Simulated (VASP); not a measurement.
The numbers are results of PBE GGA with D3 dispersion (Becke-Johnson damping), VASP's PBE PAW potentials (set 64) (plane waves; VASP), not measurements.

VASP input:

KPOINTS:
```
K-points
0
Gamma
 13 13 13
0 0 0
```

### INCAR
```
# general
SYSTEM   =  TaC
PREC     =  Accurate
ENCUT    =  520   # plane-wave cut-off (eV)
LREAL    =  .False.   # projection in real space or not
LASPH    =  .True.   # aspherical one-centre terms

# electronic loop
EDIFF    =  1E-6
NELM     =  100   # most electronic steps
ALGO     =  Normal
LMAXMIX  =  6   # l cut-off of mixed one-centre charges

# smearing
ISMEAR   =  1
SIGMA    =  0.1   # width (eV)

# functional
GGA      =  PE
IVDW     =  12

# ions
IBRION   =  2   # conjugate gradients
NSW      =  60
ISIF     =  3   # ions, shape and volume
EDIFFG   =  -0.01

# output
LWAVE    =  .False.
LCHARG   =  .False.
```

### POSCAR
```
TaC
1
    0.0000000000     2.2300000000     2.2300000000
    2.2300000000     0.0000000000     2.2300000000
    2.2300000000     2.2300000000     0.0000000000
Ta C
1 1
Direct
  0.0000000000   0.0000000000   0.0000000000
  0.5000000000   0.5000000000   0.5000000000
```

POTCAR, in this order: Ta_pv C (PBE.64 set). Program: vasp_std.

Output

OSZICAR:
```
       N       E                     dE             d eps       ncg     rms          rms(c)
DAV:   1     0.789304524839E+02    0.78930E+02   -0.83058E+03  1848   0.133E+03
DAV:   2    -0.225317308633E+02   -0.10146E+03   -0.97333E+02  2098   0.323E+02
DAV:   3    -0.256337170727E+02   -0.31020E+01   -0.30351E+01  2347   0.506E+01
DAV:   4    -0.256781496999E+02   -0.44433E-01   -0.44083E-01  2132   0.573E+00
DAV:   5    -0.256790741634E+02   -0.92446E-03   -0.91654E-03  2396   0.590E-01    0.251E+01
DAV:   6    -0.222835348568E+02    0.33955E+01   -0.16219E+01  2013   0.320E+01    0.967E+00
DAV:   7    -0.222294138070E+02    0.54121E-01   -0.32797E-01  2046   0.523E+00    0.587E+00
DAV:   8    -0.222053122747E+02    0.24102E-01   -0.69312E-02  1991   0.252E+00    0.404E-01
DAV:   9    -0.222039528016E+02    0.13595E-02   -0.12059E-02  2093   0.714E-01    0.195E-01
DAV:  10    -0.222036903013E+02    0.26250E-03   -0.17834E-03  2078   0.392E-01    0.290E-02
DAV:  11    -0.222036817809E+02    0.85204E-05   -0.52192E-05  2170   0.820E-02    0.186E-02
DAV:  12    -0.222036789249E+02    0.28560E-05   -0.89360E-06  2134   0.308E-02    0.830E-03
DAV:  13    -0.222036786407E+02    0.28420E-06   -0.32236E-07   996   0.714E-03
   1 F= -.23120228E+02 E0= -.23120070E+02  d E =-.231202E+02
       N       E                     dE             d eps       ncg     rms          rms(c)
DAV:   1    -0.222152864149E+02   -0.11607E-01   -0.16321E+00  1863   0.183E+01    0.257E+00
DAV:   2    -0.221786728124E+02    0.36614E-01   -0.54158E-02  1872   0.310E+00    0.952E-01
DAV:   3    -0.221691420585E+02    0.95308E-02   -0.19442E-02  1968   0.164E+00    0.133E-01
DAV:   4    -0.221688356227E+02    0.30644E-03   -0.11065E-03  2212   0.400E-01    0.126E-01
DAV:   5    -0.221688821240E+02   -0.46501E-04   -0.99160E-05  2158   0.101E-01    0.133E-02
DAV:   6    -0.221688826258E+02   -0.50172E-06   -0.36220E-06  2079   0.220E-02
   2 F= -.23112699E+02 E0= -.23112540E+02  d E =0.752849E-02
       N       E                     dE             d eps       ncg     rms          rms(c)
DAV:   1    -0.222203270230E+02   -0.51445E-01   -0.81850E-01  1863   0.131E+01    0.180E+00
DAV:   2    -0.222020792349E+02    0.18248E-01   -0.27808E-02  1872   0.218E+00    0.662E-01
DAV:   3    -0.221974867570E+02    0.45925E-02   -0.91556E-03  1971   0.108E+00    0.991E-02
DAV:   4    -0.221972750421E+02    0.21171E-03   -0.67667E-04  2218   0.318E-01    0.850E-02
DAV:   5    -0.221972838747E+02   -0.88326E-05   -0.50890E-05  2133   0.729E-02    0.987E-03
DAV:   6    -0.221972836558E+02    0.21894E-06   -0.20375E-06  1768   0.156E-02
   3 F= -.23121861E+02 E0= -.23121702E+02  d E =-.163317E-02
```

OUTCAR:
```
------------------------ aborting loop because EDIFF is reached ----------------------------------------
 Edisp (eV)   -0.92458
  FORCE on cell =-STRESS in cart. coord.  units (eV):
  Direction    XX          YY          ZZ          XY          YZ          ZX
  --------------------------------------------------------------------------------------
  Total      -0.00008    -0.00008    -0.00008    -0.00000    -0.00000     0.00000
  in kB      -0.00614    -0.00614    -0.00614    -0.00000    -0.00000     0.00000
  external pressure =       -0.01 kB  Pullay stress =        0.00 kB
  volume of cell :       21.99
      direct lattice vectors                 reciprocal lattice vectors
    -0.000000000  2.223804840  2.223804840    -0.224839874  0.224839874  0.224839874
     2.223804840  0.000000000  2.223804840     0.224839874 -0.224839874  0.224839874
     2.223804840  2.223804840  0.000000000     0.224839874  0.224839874 -0.224839874
  FREE ENERGIE OF THE ION-ELECTRON SYSTEM (eV)
  ---------------------------------------------------
  free  energy   TOTEN  =       -23.1218607154 eV

  energy  without entropy=      -23.1213843303  energy(sigma->0) =      -23.12170192

 reached required accuracy - stopping structural energy minimisation
```
(Selected blocks of OUTCAR.)

File CONTCAR:
```
TaC
   1.00000000000000
    -0.0000000000000000    2.2238048402235373    2.2238048402235373
     2.2238048402235373    0.0000000000000000    2.2238048402235373
     2.2238048402235373    2.2238048402235373    0.0000000000000000
  Ta              C
     1     1
Direct
     0.0000000000000000    0.0000000000000000    0.0000000000000000
     0.5000000000000000    0.5000000000000000    0.5000000000000000
```

**OUTCAR**
```
 val. band max:        8.4418964252   @ k =   0.0769   0.0000   0.0000

 cond. band min:       8.5356928473   @ k =  -0.2308   0.0769   0.0000


 Fermi energy:         8.4476927144

 k-point     1 :       0.0000    0.0000    0.0000
  band No.  band energies     occupation
      1     -26.6097      2.00000
      2     -26.6097      2.00000
      3     -26.6097      2.00000
      4      -6.4054      2.00000
      5       7.1039      2.00000
      6       7.1039      2.00000
      7       7.1039      2.00000
      8       7.9681      2.00000
      9       7.9681      2.00000
     10       7.9681      2.00000
     11       9.1067     -0.00000

 k-point     2 :       0.0769    0.0000    0.0000
  band No.  band energies     occupation
      1     -26.6540      2.00000
      2     -26.6142      2.00000
      3     -26.6142      2.00000
      4      -6.2370      2.00000
      5       6.2783      2.00000
      6       6.6709      2.00000
      7       6.6709      2.00000
      8       7.5947      2.00000
      9       7.5947      2.00000
     10       8.4419      1.09792
     11      10.2476     -0.00000

 k-point     3 :       0.1538    0.0000    0.0000
  band No.  band energies     occupation
      1     -26.7749      2.00000
      2     -26.6264      2.00000
      3     -26.6264      2.00000
      4      -5.7518      2.00000
      5       4.9456      2.00000
      6       5.5496      2.00000
      7       5.5496      2.00000
      8       7.9649      2.00000
      9       7.9649      2.00000
     10       8.9188     -0.00000
     11      11.9764      0.00000

 k-point     4 :       0.2308    0.0000    0.0000
  band No.  band energies     occupation
      1     -26.9409      2.00000
      2     -26.6436      2.00000
      3     -26.6436      2.00000
      4      -5.0049      2.00000
      5       3.5402      2.00000
      6       4.5445      2.00000
      7       4.5445      2.00000
      8       8.6699     -0.00731
      9       8.6699     -0.00731
...
```

Unless said otherwise, spin-orbit coupling is left out, though it shifts the bands of the heavy elements here.

The compound is TaC in the rock salt structure. This run relaxes it. Symmetry was kept, so distortions that lower it aren't found. The electron count is odd and the run is not spin-polarised, which forces a metal.
